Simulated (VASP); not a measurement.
A convergence study with VASP on PbO (litharge): a few settings are varied, all else stays as given below, so the limit is that of these other settings. The cell's lengths are 1 % over those of the tabulated start and one atom is moved, so it is off equilibrium.

```xyz
4
Lattice="4.0198 0.0000 0.0000 0.0000 4.0198 0.0000 0.0000 0.0000 5.0702" Properties=species:S:1:pos:R:3 pbc="T T T"
Pb     2.0099     0.0000     3.8787
Pb     0.0000     2.0099     1.1915
O      2.0099     2.0099     0.0000
O      0.0606     0.0000     0.0000
```

Level of theory: PBE GGA, VASP's PBE PAW potentials (set 64) (plane waves; VASP 6.6.1). The last row used: LREAL = Auto, 700 eV cut-off, 4×4×3 Γ-centred mesh, Gaussian smearing of 0.050 eV, potentials Pb_d O.

Unless said otherwise, spin-orbit coupling is left out, though it shifts the bands of the heavy elements here. Gaps are read on the run's mesh, which can miss a band edge.

```
setting                                        E (eV/atom)  pressure (GPa)  largest force (eV/Å)  gap on the mesh (eV)  plane waves
---------------------------------------------  -----------  --------------  --------------------  --------------------  -----------
ENCUT = 400, LREAL = .FALSE., PREC = Normal              ?               ?                 0.398                 1.314         1521
ENCUT = 500, LREAL = .FALSE., PREC = Normal        -5.3636            2.17                 0.394                 1.309         2099
ENCUT = 600, LREAL = .FALSE., PREC = Normal        -5.3647            2.17                 0.394                 1.309         2772
ENCUT = 700, LREAL = .FALSE., PREC = Normal        -5.3661            2.15                 0.393                 1.310         3462
ENCUT = 400, LREAL = .FALSE., PREC = Accurate      -5.3721           -0.25                 0.399                 1.314         1521
ENCUT = 500, LREAL = .FALSE., PREC = Accurate      -5.3636            2.17                 0.393                 1.309         2099
ENCUT = 600, LREAL = .FALSE., PREC = Accurate      -5.3647            2.17                 0.394                 1.309         2772
ENCUT = 700, LREAL = .FALSE., PREC = Accurate      -5.3661            2.15                 0.393                 1.310         3462
ENCUT = 400, LREAL = Auto, PREC = Normal           -5.3735           -0.20                 0.398                 1.314         1521
ENCUT = 500, LREAL = Auto, PREC = Normal           -5.3635            2.13                 0.387                 1.309         2099
ENCUT = 600, LREAL = Auto, PREC = Normal           -5.3670            2.06                 0.393                 1.309         2772
ENCUT = 700, LREAL = Auto, PREC = Normal           -5.3665            2.17                 0.382                 1.310         3462
ENCUT = 400, LREAL = Auto, PREC = Accurate         -5.3715           -0.24                 0.399                 1.315         1521
ENCUT = 500, LREAL = Auto, PREC = Accurate         -5.3643            2.16                 0.395                 1.309         2099
ENCUT = 600, LREAL = Auto, PREC = Accurate               ?               ?                 0.393                 1.309         2772
ENCUT = 700, LREAL = Auto, PREC = Accurate         -5.3665            2.15                 0.394                 1.310         3462
```

Question: Some entries are withheld; supply them.

Answer: 
- ENCUT = 400, LREAL = .FALSE., PREC = Normal, E (eV/atom): -5.3728
- ENCUT = 400, LREAL = .FALSE., PREC = Normal, pressure (GPa): -0.21
- ENCUT = 600, LREAL = Auto, PREC = Accurate, E (eV/atom): -5.3653
- ENCUT = 600, LREAL = Auto, PREC = Accurate, pressure (GPa): 2.18

Left out are rungs that failed or repeat a setting and relaxations that didn't move; long series are thinned to 24 rows.

The compound is PbO in the litharge structure. The cell was not relaxed at this level, it is distorted from the ideal structure.
